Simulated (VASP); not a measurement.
# ZrCd2 (P1) in VASP: single point with PBE

Aim: the single point of ZrCd2 with PBE.

All numbers are computed with VASP 6.6.1; they aren't measurements. Logs are shortened: lines on timing, memory, paths and dates and some standing lists are left out, and cuts for length are marked.

**1. Starting point**

The typed cell holds 6 atoms: a = 5.319 Å, b = 7.079 Å, c = 6.675 Å, α = 66.68°, β = 90.28°, γ = 112.21°.

The cell was built by a generator and needn't be a form met in nature.

**2. Single point, PBE**

The input, INCAR:

```
PREC = Accurate ; ENCUT = 520
EDIFF = 1E-6 ; ISMEAR = -1
SIGMA = 0.0636 ; LREAL = False
LASPH = True ; NELM = 100
ALGO = Fast ; ISIF = 2
LWAVE = False ; LCHARG = False
GGA = PE ; NBANDS = 45
```

The input, KPOINTS:

```
Automatic mesh
0
Gamma
  4 3 3
  0 0 0.5
```

The input, POSCAR:

```
ZrCd2
1.0
   -0.0068557000      5.3185979800      0.0110639600
    6.5573259700     -2.6677542800     -0.0072295000
    2.8392809400     -0.0162733400     -6.0412249300
Zr Cd
2 4
Direct
    0.8508530000      0.6434070000      0.5959290000
    0.1113650000      0.3543300000      0.3721140000
    0.1102700000      0.3120070000      0.8981780000
    0.8471250000      0.7091110000      0.1034810000
    0.5372890000      0.0323470000      0.7443700000
    0.4600420000      0.9701670000      0.2565550000
```

Potentials or basis: VASP PAW PBE potentials, release 64 (Zr_sv, Cd).

The run is started by

```sh
> cat potpaw_PBE.64/Zr_sv/POTCAR potpaw_PBE.64/Cd/POTCAR > POTCAR
> mpirun -np 1 vasp_std > vasp.out
```

OUTCAR:

```text
PREC = Accurate
   ENCUT = 520
   EDIFF = 1E-6
   ISMEAR = -1
   LREAL = False
   LASPH = True
   NELM = 100
   ISIF = 2
   GGA = PE

 ion  position               nearest neighbor table
   1  0.851  0.643  0.596-   4 3.13   3 3.19   6 3.35   2 3.60   4 3.60   5 3.69   6 3.77   3 3.80

   2  0.111  0.354  0.372-   4 3.25   3 3.29   5 3.32   3 3.40   1 3.60   4 3.73   6 3.78   6 3.81

   3  0.110  0.312  0.898-   1 3.19   2 3.29   5 3.36   2 3.40   6 3.56   4 3.60   6 3.72   1 3.80

   4  0.847  0.709  0.103-   1 3.13   2 3.25   6 3.46   5 3.49   3 3.60   1 3.60   6 3.62   5 3.72
                             2 3.73
   5  0.537  0.032  0.744-   6 3.28   2 3.32   3 3.36   6 3.46   4 3.49   1 3.69   4 3.72
   6  0.460  0.970  0.257-   5 3.28   1 3.35   5 3.46   4 3.46   3 3.56   4 3.62   3 3.72   1 3.77
                             2 3.78   2 3.81

  LATTYP: Found a triclinic cell.
 ALAT       =     7.5782044428
 B/A-ratio  =     0.8808407603
 C/A-ratio  =     0.7018303539
 COS(alpha) =     0.0048688174
 COS(beta)  =     0.3529728556
 COS(gamma) =     0.5144877110

  Lattice vectors:

 A1 = (  -3.7111893300,  -2.6671170400,  -6.0450593900)
 A2 = (   2.8392809400,  -0.0162733400,  -6.0412249300)
 A3 = (   0.0068557000,  -5.3185979800,  -0.0110639600)

Analysis of symmetry for initial positions (statically):
=====================================================================
 Subroutine PRICEL returns:
 Original cell was already a primitive cell.

 Routine SETGRP: Setting up the symmetry group for a
 triclinic supercell.

 Subroutine GETGRP returns: Found  1 space group operations
 (whereof  1 operations were pure point group operations)
 out of a pool of  2 trial point group operations.

The static configuration has the point symmetry C_1 .

Analysis of symmetry for dynamics (positions and initial velocities):
=====================================================================
 Subroutine PRICEL returns:
 Original cell was already a primitive cell.

 Routine SETGRP: Setting up the symmetry group for a
 triclinic supercell.

 Subroutine GETGRP returns: Found  1 space group operations
 (whereof  1 operations were pure point group operations)
 out of a pool of  2 trial point group operations.

The dynamic configuration has the point symmetry C_1 .

 Subroutine INISYM returns: Found  1 space group operations
 (whereof  1 operations are pure point group operations),
 and found     1 'primitive' translations

----------------------------------------------------------------------------------------

                                     Primitive cell

  volume of cell :     210.5554

  direct lattice vectors                    reciprocal lattice vectors
    -0.006855700  5.318597980  0.011063960     0.076542260  0.188044358  0.035467124
     6.557325970 -2.667754280 -0.007229500     0.152599587  0.000047508  0.071719284
     2.839280940 -0.016273340 -6.041224930    -0.000042435  0.000344329 -0.165550215

  length of vectors
     5.318613906  7.079229410  6.675191363     0.206100255  0.168612846  0.165550579

  position of ions in fractional coordinates (direct lattice)
     0.850853000  0.643407000  0.595929000
     0.111365000  0.354330000  0.372114000
     0.110270000  0.312007000  0.898178000
     0.847125000  0.709111000  0.103481000
     0.537289000  0.032347000  0.744370000
     0.460042000  0.970167000  0.256555000

  ion indices of the primitive-cell ions
   primitive index   ion index
                 1           1
                 2           2
                 3           3
                 4           4
                 5           5
                 6           6

----------------------------------------------------------------------------------------

 KPOINTS: Automatic mesh

Automatic generation of k-mesh.
 Grid dimensions read from file:
 generate k-points for:    4    3    3

 Generating k-lattice:

  Cartesian coordinates                     Fractional coordinates (reciprocal lattice)
     0.019135565  0.047011090  0.008866781     0.250000000  0.000000000  0.000000000
     0.050866529  0.000015836  0.023906428    -0.000000000  0.333333333  0.000000000
    -0.000014145  0.000114776 -0.055183405     0.000000000  0.000000000  0.333333333

  Length of vectors
     0.051525064  0.056204282  0.055183526

  Shift w.r.t. Gamma in fractional coordinates (k-lattice)
     0.000000000  0.000000000  0.500000000

 Subroutine IBZKPT returns following result:
 ===========================================

 Found     19 irreducible k-points:

 Following reciprocal coordinates:
            Coordinates               Weight
  0.000000 -0.000000  0.166667      2.000000
  0.250000  0.000000  0.166667      2.000000
  0.500000 -0.000000  0.166667      2.000000
 -0.250000  0.000000  0.166667      2.000000
 -0.000000  0.333333  0.166667      2.000000
  0.250000  0.333333  0.166667      2.000000
[... 11 lines left out ...]
  0.500000  0.333333  0.500000      2.000000
 -0.250000  0.333333  0.500000      2.000000
   k-points           NKPTS =     19   k-points in BZ     NKDIM =     19   number of bands    NBANDS=     45
   number of dos      NEDOS =    301   number of ions     NIONS =      6
   total plane-waves  NPLWV = 108000
   dimension x,y,z NGX =    40 NGY =   54 NGZ =   50
   dimension x,y,z NGXF=    80 NGYF=  108 NGZF=  100
   ions per type =               2   4
   NGX,Y,Z   is equivalent  to a cutoff of  12.50, 12.68, 12.45 a.u.
   NGXF,Y,Z  is equivalent  to a cutoff of  25.01, 25.36, 24.91 a.u.
 SYSTEM =  unknown system
   PREC   = accura    normal or accurate (medium, high low for compatibility)
   ISTART =      0    job   : 0-new  1-cont  2-samecut
   ICHARG =      2    charge: 1-file 2-atom 10-const
   ISPIN  =      1    spin polarized calculation?
   LNONCOLLINEAR =      F non collinear calculations
   LSORBIT =      F    spin-orbit coupling
   LASPH  =      T    aspherical Exc in radial PAW
   ENCUT  =  520.0 eV  38.22 Ry    6.18 a.u.   9.89 13.16 12.41*2*pi/ulx,y,z
   NELM   =    100;   NELMIN=  2; NELMDL= -5     # of ELM steps
   EDIFF  = 0.1E-05   stopping-criterion for ELM
   LREAL  =      F    real-space projection
   EDIFFG = 0.1E-04   stopping-criterion for IOM
   NSW    =      0    number of steps for IOM
   IBRION =     -1    ionic relax: 0-MD 1-quasi-New 2-CG
   NFREE  =      0    steps in history (QN), initial steepest desc. (CG)
   ISIF   =      2    stress and relaxation
   ISYM   =      2    0-nonsym 1-usesym 2-fastsym
   POTIM  = 0.5000    time-step for ionic-motion
   TEBEG  =    0.0;   TEEND  =   0.0 temperature during run
   PSTRESS=    0.0 pullay stress
   NELECT =      72.0000    total number of electrons
   NUPDOWN=      -1.0000    fix difference up-down
   EMIN   =  10.00;   EMAX   =-10.00  energy-range for DOS
   EFERMI =   0.00;   METHOD = LEGACY
   ISMEAR =    -1;   SIGMA  =   0.06  broadening in eV -4-tet -1-fermi 0-gaus
   EFERMI_NEDOS =   21; number of points for ismear=-14 and -15
   IALGO  =     68    algorithm
   IMIX   =      4    mixing-type and parameters
     AMIX     =   0.40;   BMIX     =  1.00
     AMIX_MAG =   1.60;   BMIX_MAG =  1.00
  volume/ion in A,a.u.               =      35.09       236.82
  Fermi-wavevector in a.u.,A,eV,Ry     =   1.144802  2.163361 17.831395  1.310571
  Thomas-Fermi vector in A             =   2.281492
   LORBIT       =      0    0 simple, 1 ext, 2 COOP (PROOUT), +10 PAW based schemes
   GGA     = PE    functional components
   LHFCALC =     F    Hartree Fock is set to
   AEXX    =    0.0000 exact exchange contribution
   IVDW    =     0    specifies the selected vdW correction
   LEPSILON=     F    determine dielectric tensor
   LRPA    =     F    only Hartree local field effects (RPA)
 non-spin polarized calculation
 RMM-DIIS sequential band-by-band and
  energy-cutoff  :      520.00
  volume of cell :      210.56
 maximum number of plane-waves:      5688
   NGX = 19   NGY = 27   NGZ = 25

 number of electron      72.0000004 magnetization

 Free energy of the ion-electron system (eV)
  ---------------------------------------------------
  ext. energy  EPLUGINS =         0.00000000
  ---------------------------------------------------
  free energy    TOTEN  =       -15.69670503 eV

  energy without entropy =      -15.59843233  energy(sigma->0) =      -15.64756868

 E-fermi :   1.8559     XC(G=0):  -8.9116

 val. band max:        1.8305839844   @ k =   0.2500   0.3333   0.1667
 cond. band min:       1.8709616530   @ k =   0.5000  -0.0000   0.1667
 fundamental gap:      0.0403776686
 Fermi energy:         1.8558858284

 k-point     1 :       0.0000   -0.0000    0.1667
  band No.  band energies     occupation
      1     -48.3473      2.00000
      2     -48.3172      2.00000
      3     -26.3394      2.00000
      4     -26.3164      2.00000
      5     -26.3013      2.00000
      6     -26.2848      2.00000
[... 37 lines left out ...]
     44       3.8719      0.00000
     45       4.2248      0.00000

 k-point     2 :       0.2500    0.0000    0.1667
  band No.  band energies     occupation
      1     -48.3472      2.00000
      2     -48.3172      2.00000
      3     -26.3397      2.00000
      4     -26.3170      2.00000
      5     -26.3015      2.00000
      6     -26.2852      2.00000
[... 37 lines left out ...]
     44       3.6549      0.00000
     45       3.7921      0.00000

 k-point     3 :       0.5000   -0.0000    0.1667
  band No.  band energies     occupation
      1     -48.3472      2.00000
      2     -48.3173      2.00000
      3     -26.3400      2.00000
      4     -26.3176      2.00000
      5     -26.3018      2.00000
      6     -26.2856      2.00000
[... 37 lines left out ...]
     44       3.4585      0.00000
     45       3.7666      0.00000

 k-point     4 :      -0.2500    0.0000    0.1667
  band No.  band energies     occupation
      1     -48.3472      2.00000
      2     -48.3172      2.00000
      3     -26.3397      2.00000
      4     -26.3170      2.00000
      5     -26.3016      2.00000
      6     -26.2852      2.00000
[... 661 lines left out ...]
     44       3.3909      0.00000
     45       4.5531      0.00000

 k-point    18 :       0.5000    0.3333    0.5000
  band No.  band energies     occupation
      1     -48.3472      2.00000
      2     -48.3173      2.00000
      3     -26.3402      2.00000
      4     -26.3186      2.00000
      5     -26.3015      2.00000
      6     -26.2855      2.00000
[... 37 lines left out ...]
     44       3.4927      0.00000
     45       3.8667      0.00000

 k-point    19 :      -0.2500    0.3333    0.5000
  band No.  band energies     occupation
      1     -48.3472      2.00000
      2     -48.3173      2.00000
      3     -26.3400      2.00000
      4     -26.3179      2.00000
      5     -26.3012      2.00000
      6     -26.2851      2.00000
[... 37 lines left out ...]
     44       3.7292      0.00000
     45       4.0778      0.00000

------------------------ aborting loop because EDIFF is reached ----------------------------------------

  FORCE on cell =-STRESS in cart. coord.  units (eV):
  Direction    XX          YY          ZZ          XY          YZ          ZX
  --------------------------------------------------------------------------------------
  -------------------------------------------------------------------------------------
  Total      -14.5090783    -14.2909877    -12.1151468      0.8388710     -0.4927514     -0.0232559
  in kB     -110.4038020   -108.7442868    -92.1876801      6.3832134     -3.7494890     -0.1769611
  external PRESSURE =    -103.7785897 kB  Pullay stress =       0.0000000 kB

 VOLUME and BASIS-vectors are now :
 -----------------------------------------------------------------------------
  energy-cutoff  :      520.00
  volume of cell :      210.56
      direct lattice vectors                 reciprocal lattice vectors
    -0.006855700  5.318597980  0.011063960     0.076542260  0.188044358  0.035467124
     6.557325970 -2.667754280 -0.007229500     0.152599587  0.000047508  0.071719284
     2.839280940 -0.016273340 -6.041224930    -0.000042435  0.000344329 -0.165550215

 POSITION                                       TOTAL-FORCE (eV/Angst)
 -----------------------------------------------------------------------------------
      5.90521      2.79920     -3.59538        -0.415944      0.175725      0.273549
      3.37923     -0.35902     -2.24935         0.526071     -0.242862     -0.434284
      4.59536     -0.26049     -5.42713         0.107156      0.020341      0.172302
      4.93788      2.61210     -0.62091        -0.205914      0.000588     -0.025889
      2.32190      2.75922     -4.49120         0.096354      0.040175      0.435529
      7.08698     -0.14556     -1.55183        -0.107724      0.006032     -0.421208
 -----------------------------------------------------------------------------------
    total drift:                               -0.001083     -0.000783      0.000741

  FREE ENERGIE OF THE ION-ELECTRON SYSTEM (eV)
  ---------------------------------------------------
  free  energy   TOTEN  =       -15.6967050308 eV

  energy  without entropy=      -15.5984323311  energy(sigma->0) =      -15.64756868
```

Wall time 10 min (1 thread of AMD EPYC 7R43 (Zen 3), shared host); peak memory 0.36 GiB.

Results:

```
Free energy            : -15.6967 eV
Pressure               : -10.4 GPa
Largest force          : 0.724 eV/Å
Band gap on the k mesh : none (metal or under the smearing width)
```

Forces in eV/Å, atoms in the order of the input:
```
Zr  -0.416  0.176  0.274
Zr   0.526 -0.243 -0.434
Cd   0.107  0.020  0.172
Cd  -0.206  0.001 -0.026
Cd   0.096  0.040  0.436
Cd  -0.108  0.006 -0.421
```

Levels at points of the mesh, in eV from the Fermi level:
```
           k point  band 33  band 34  band 35  band 36  band 37  band 38  band 39  band 40
(0.00, 0.00, 0.50)    -0.71    -0.49    -0.21    -0.04     0.33     0.36     0.76     0.85
(0.50, 0.00, 0.50)    -1.59    -1.47    -0.54    -0.13     0.09     0.15     0.67     0.74
```
